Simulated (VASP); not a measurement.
# AsSeI (P1) in VASP: notebook

The runs below take AsSeI through single point, with PBE.

Everything below comes from runs of VASP 6.6.1. Logs are shortened: lines on timing, memory, paths and dates and some standing lists are left out, and cuts for length are marked.

### Step 1. The structure

The typed cell holds 12 atoms: a = 8.724 Å, b = 4.131 Å, c = 9.717 Å, α = 90.23°, β = 93.52°, γ = 89.88°.

The cell was built by a generator and needn't be a form met in nature.

### Step 2. Single point, PBE

INCAR

```
ALGO = Normal
EDIFF = 1E-6
ENCUT = 520
GGA = PE
ISIF = 2
ISMEAR = 0
LASPH = T
LCHARG = F
LREAL = F
LWAVE = F
NBANDS = 48
NELM = 100
PREC = Accurate
SIGMA = 0.1
```

KPOINTS

```
k-points
0
Gamma
  2 4 2
```

POSCAR

```
AsSeI
1.0
    8.7243210000      0.0092340000      0.0244030000
    0.0043760000      4.1307360000     -0.0081590000
   -0.6242550000     -0.0196860000      9.6973940000
Se I As
4 4 4
Direct
    0.0812864135      0.0860050579      0.1913434767
    0.3936927562      0.5063696518      0.2906486202
    0.8839697950      0.9212292752      0.8344259081
    0.6025184669      0.4091468899      0.6977772556
    0.2879847725      0.4752011547      0.9210996762
    0.2509141523      0.9996492528      0.5760996284
    0.7089243456      0.4752797262      0.0810364028
    0.7529001635      0.9715742985      0.4138073643
    0.3917973821      0.1045514344      0.1021147541
    0.1376949743      0.6824379296      0.3609366435
    0.6190884859      0.8790242633      0.8692894547
    0.8494957103      0.3363996941      0.6354043613
```

Potentials or basis: VASP PAW PBE potentials, release 64 (Se, I, As).

On the command line:

```
$ cat potpaw_PBE.64/Se/POTCAR potpaw_PBE.64/I/POTCAR potpaw_PBE.64/As/POTCAR > POTCAR
$ mpirun -np 1 vasp_std > vasp.out
```

OUTCAR:

```text
EDIFF = 1E-6
   ENCUT = 520
   GGA = PE
   ISIF = 2
   ISMEAR = 0
   LASPH = T
   LREAL = F
   NELM = 100
   PREC = Accurate

 ion  position               nearest neighbor table
   1  0.081  0.086  0.191-  10 2.38
   2  0.394  0.506  0.291-   9 2.47  10 2.48
   3  0.884  0.921  0.834-  11 2.36  12 2.59
   4  0.603  0.409  0.698-  12 2.29  11 2.55  11 2.76
   5  0.288  0.475  0.921-   9 2.47   9 3.23
   6  0.251  1.000  0.576-  10 2.61
   7  0.709  0.475  0.081-  11 2.73   9 3.18
   8  0.753  0.972  0.414-  12 2.72
   9  0.392  0.105  0.102-   5 2.47   2 2.47   7 3.18   5 3.23
  10  0.138  0.682  0.361-   1 2.38   2 2.48   6 2.61
  11  0.619  0.879  0.869-   3 2.36   4 2.55   7 2.73   4 2.76
  12  0.849  0.336  0.635-   4 2.29   3 2.59   8 2.72

  LATTYP: Found a triclinic cell.
 ALAT       =     9.6449613697
 B/A-ratio  =     1.3119836462
 C/A-ratio  =     0.4282802406
 COS(alpha) =     0.0016653475
 COS(beta)  =     0.4263695969
 COS(gamma) =     0.5816725807

  Lattice vectors:

 A1 = (   8.7199450000,  -4.1215020000,   0.0325620000)
 A2 = (   8.1000660000,  -0.0104520000,   9.7217970000)
 A3 = (  -0.0043760000,  -4.1307360000,   0.0081590000)

Analysis of symmetry for initial positions (statically):
=====================================================================
 Subroutine PRICEL returns:
 Original cell was already a primitive cell.

 Routine SETGRP: Setting up the symmetry group for a
 triclinic supercell.

 Subroutine GETGRP returns: Found  1 space group operations
 (whereof  1 operations were pure point group operations)
 out of a pool of  2 trial point group operations.

The static configuration has the point symmetry C_1 .

Analysis of symmetry for dynamics (positions and initial velocities):
=====================================================================
 Subroutine PRICEL returns:
 Original cell was already a primitive cell.

 Routine SETGRP: Setting up the symmetry group for a
 triclinic supercell.

 Subroutine GETGRP returns: Found  1 space group operations
 (whereof  1 operations were pure point group operations)
 out of a pool of  2 trial point group operations.

The dynamic configuration has the point symmetry C_1 .

 Subroutine INISYM returns: Found  1 space group operations
 (whereof  1 operations are pure point group operations),
 and found     1 'primitive' translations

----------------------------------------------------------------------------------------

                                     Primitive cell

  volume of cell :     349.5346

  direct lattice vectors                    reciprocal lattice vectors
     8.724321000  0.009234000  0.024403000     0.114601579 -0.000106835  0.007377086
     0.004376000  4.130736000 -0.008159000    -0.000257560  0.242088819  0.000474868
    -0.624255000 -0.019686000  9.697394000    -0.000288606  0.000203953  0.103102323

  length of vectors
     8.724360016  4.130746376  9.717485901     0.114838821  0.242089422  0.103102929

  position of ions in fractional coordinates (direct lattice)
     0.081286414  0.086005058  0.191343477
     0.393692756  0.506369652  0.290648620
     0.883969795  0.921229275  0.834425908
     0.602518467  0.409146890  0.697777256
     0.287984773  0.475201155  0.921099676
     0.250914152  0.999649253  0.576099628
     0.708924346  0.475279726  0.081036403
     0.752900164  0.971574299  0.413807364
     0.391797382  0.104551434  0.102114754
     0.137694974  0.682437930  0.360936643
     0.619088486  0.879024263  0.869289455
     0.849495710  0.336399694  0.635404361

  ion indices of the primitive-cell ions
   primitive index   ion index
                 1           1
                 2           2
                 3           3
                 4           4
                 5           5
                 6           6
                 7           7
                 8           8
                 9           9
                10          10
                11          11
                12          12

----------------------------------------------------------------------------------------

 KPOINTS: k-points

Automatic generation of k-mesh.
 Grid dimensions read from file:
 generate k-points for:    2    4    2

 Generating k-lattice:

  Cartesian coordinates                     Fractional coordinates (reciprocal lattice)
     0.057300790 -0.000053417  0.003688543     0.500000000  0.000000000 -0.000000000
    -0.000064390  0.060522205  0.000118717     0.000000000  0.250000000  0.000000000
    -0.000144303  0.000101976  0.051551162     0.000000000 -0.000000000  0.500000000

  Length of vectors
     0.057419410  0.060522356  0.051551464

  Shift w.r.t. Gamma in fractional coordinates (k-lattice)
     0.000000000  0.000000000  0.000000000

 Subroutine IBZKPT returns following result:
 ===========================================

 Found     12 irreducible k-points:

 Following reciprocal coordinates:
            Coordinates               Weight
  0.000000  0.000000  0.000000      1.000000
  0.500000 -0.000000 -0.000000      1.000000
  0.000000  0.250000 -0.000000      2.000000
  0.500000  0.250000 -0.000000      2.000000
  0.000000  0.500000 -0.000000      1.000000
  0.500000  0.500000 -0.000000      1.000000
  0.000000 -0.000000  0.500000      1.000000
  0.500000 -0.000000  0.500000      1.000000
  0.000000  0.250000  0.500000      2.000000
  0.500000  0.250000  0.500000      2.000000
  0.000000  0.500000  0.500000      1.000000
  0.500000  0.500000  0.500000      1.000000
   k-points           NKPTS =     12   k-points in BZ     NKDIM =     12   number of bands    NBANDS=     48
   number of dos      NEDOS =    301   number of ions     NIONS =     12
   total plane-waves  NPLWV = 161280
   dimension x,y,z NGX =    70 NGY =   32 NGZ =   72
   dimension x,y,z NGXF=   140 NGYF=   64 NGZF=  144
   ions per type =               4   4   4
   NGX,Y,Z   is equivalent  to a cutoff of  13.34, 12.88, 12.32 a.u.
   NGXF,Y,Z  is equivalent  to a cutoff of  26.68, 25.76, 24.64 a.u.
 SYSTEM =  unknown system
   PREC   = accura    normal or accurate (medium, high low for compatibility)
   ISTART =      0    job   : 0-new  1-cont  2-samecut
   ICHARG =      2    charge: 1-file 2-atom 10-const
   ISPIN  =      1    spin polarized calculation?
   LNONCOLLINEAR =      F non collinear calculations
   LSORBIT =      F    spin-orbit coupling
   LASPH  =      T    aspherical Exc in radial PAW
   ENCUT  =  520.0 eV  38.22 Ry    6.18 a.u.  16.22  7.68 18.07*2*pi/ulx,y,z
   NELM   =    100;   NELMIN=  2; NELMDL= -5     # of ELM steps
   EDIFF  = 0.1E-05   stopping-criterion for ELM
   LREAL  =      F    real-space projection
   EDIFFG = 0.1E-04   stopping-criterion for IOM
   NSW    =      0    number of steps for IOM
   IBRION =     -1    ionic relax: 0-MD 1-quasi-New 2-CG
   NFREE  =      0    steps in history (QN), initial steepest desc. (CG)
   ISIF   =      2    stress and relaxation
   ISYM   =      2    0-nonsym 1-usesym 2-fastsym
   POTIM  = 0.5000    time-step for ionic-motion
   TEBEG  =    0.0;   TEEND  =   0.0 temperature during run
   PSTRESS=    0.0 pullay stress
   NELECT =      72.0000    total number of electrons
   NUPDOWN=      -1.0000    fix difference up-down
   EMIN   =  10.00;   EMAX   =-10.00  energy-range for DOS
   EFERMI =   0.00;   METHOD = LEGACY
   ISMEAR =     0;   SIGMA  =   0.10  broadening in eV -4-tet -1-fermi 0-gaus
   EFERMI_NEDOS =   21; number of points for ismear=-14 and -15
   IALGO  =     38    algorithm
   IMIX   =      4    mixing-type and parameters
     AMIX     =   0.40;   BMIX     =  1.00
     AMIX_MAG =   1.60;   BMIX_MAG =  1.00
  volume/ion in A,a.u.               =      29.13       196.56
  Fermi-wavevector in a.u.,A,eV,Ry     =   0.966842  1.827067 12.718507  0.934784
  Thomas-Fermi vector in A             =   2.096678
   LORBIT       =      0    0 simple, 1 ext, 2 COOP (PROOUT), +10 PAW based schemes
   GGA     = PE    functional components
   LHFCALC =     F    Hartree Fock is set to
   AEXX    =    0.0000 exact exchange contribution
   IVDW    =     0    specifies the selected vdW correction
   LEPSILON=     F    determine dielectric tensor
   LRPA    =     F    only Hartree local field effects (RPA)
 non-spin polarized calculation
 Gauss-broadening in eV      SIGMA  =   0.10
  energy-cutoff  :      520.00
  volume of cell :      349.53
 maximum number of plane-waves:      9442
 NGX is ok and might be reduce to    70
   NGX = 33   NGY = 15   NGZ = 37

 number of electron      71.9999999 magnetization

 Free energy of the ion-electron system (eV)
  ---------------------------------------------------
  ext. energy  EPLUGINS =         0.00000000
  ---------------------------------------------------
  free energy    TOTEN  =       -38.84396504 eV

  energy without entropy =      -38.84396498  energy(sigma->0) =      -38.84396501

 E-fermi :   3.9336     XC(G=0):  -8.9552

 val. band max:        3.5922216343   @ k =   0.5000  -0.0000   0.5000
 cond. band min:       4.2748331814   @ k =   0.5000  -0.0000   0.5000
 fundamental gap:      0.6826115471
 Fermi energy:         3.9336387354

 k-point     1 :       0.0000    0.0000    0.0000
  band No.  band energies     occupation
      1     -11.6122      2.00000
      2     -10.7910      2.00000
      3      -9.9099      2.00000
      4      -9.5563      2.00000
      5      -9.0763      2.00000
      6      -8.8692      2.00000
[... 40 lines left out ...]
     47       7.0168      0.00000
     48       7.9907      0.00000
[... 559 lines left out ...]
     47       7.6298      0.00000
     48       7.9660      0.00000

------------------------ aborting loop because EDIFF is reached ----------------------------------------

  FORCE on cell =-STRESS in cart. coord.  units (eV):
  Direction    XX          YY          ZZ          XY          YZ          ZX
  --------------------------------------------------------------------------------------
  -------------------------------------------------------------------------------------
  Total        9.2527910      6.7456271     10.1515004      1.5320761     -1.4821453      4.0985492
  in kB       42.4124342     30.9202344     46.5318889      7.0226460     -6.7937760     18.7867042
  external PRESSURE =      39.9548525 kB  Pullay stress =       0.0000000 kB

 VOLUME and BASIS-vectors are now :
 -----------------------------------------------------------------------------
  energy-cutoff  :      520.00
  volume of cell :      349.53
      direct lattice vectors                 reciprocal lattice vectors
     8.724321000  0.009234000  0.024403000     0.114601579 -0.000106835  0.007377086
     0.004376000  4.130736000 -0.008159000    -0.000257560  0.242088819  0.000474868
    -0.624255000 -0.019686000  9.697394000    -0.000288606  0.000203953  0.103102323

 POSITION                                       TOTAL-FORCE (eV/Angst)
 -----------------------------------------------------------------------------------
      0.59010      0.35225      1.85681         0.825830     -0.306369     -0.820136
      3.25548      2.08959      2.82401         0.648116      0.594172      0.591636
      7.19517      3.79709      8.10581         1.250036      0.271363     -0.629421
      4.82276      1.68190      6.77799        -2.257988      0.382588     -0.270163
      1.93955      1.94746      8.93542        -0.913163      1.110839     -2.023781
      1.83380      4.12026      5.58463         0.085233      0.412054      0.661089
      6.13638      1.96821      0.79926         0.291533     -0.162719      0.471219
      6.31447      4.01212      4.02330         0.096833     -0.089378      0.272305
      3.35488      0.43348      0.99896        -1.119635     -0.739740      2.274471
      0.97896      2.81314      3.49794        -0.345849     -1.108753     -0.484082
      4.86232      3.61962      8.43778        -0.216504     -0.154386     -0.441225
      7.01609      1.38491      6.17975         1.655558     -0.209672      0.398088
 -----------------------------------------------------------------------------------
    total drift:                               -0.000007      0.000093      0.000287

  FREE ENERGIE OF THE ION-ELECTRON SYSTEM (eV)
  ---------------------------------------------------
  free  energy   TOTEN  =       -38.8439650419 eV

  energy  without entropy=      -38.8439649798  energy(sigma->0) =      -38.84396501
```

Wall time 2.5 min (1 thread of Intel Xeon Platinum 8559C (Emerald Rapids), shared host); peak memory 0.5 GiB.

What came out:

| Property | Result |
| --- | --- |
| Free energy | -38.8440 eV |
| Pressure | 4.0 GPa |
| Largest force | 2.641 eV/Å |
| Band gap on the k mesh | 0.68 eV, direct |

Forces in eV/Å, atoms in the order of the input:
```
Se   0.826 -0.306 -0.820
Se   0.648  0.594  0.592
Se   1.250  0.271 -0.629
Se  -2.258  0.383 -0.270
I   -0.913  1.111 -2.024
I    0.085  0.412  0.661
I    0.292 -0.163  0.471
I    0.097 -0.089  0.272
As  -1.120 -0.740  2.274
As  -0.346 -1.109 -0.484
As  -0.217 -0.154 -0.441
As   1.656 -0.210  0.398
```

Caveat: spin-orbit coupling is left out, which moves the levels of the heavy elements; forces of over 1 eV/Å show positions far from the minimum, so gaps and moduli don't describe the material at rest. A k mesh can miss the band edges.

(Continued in part 2 of 2.)
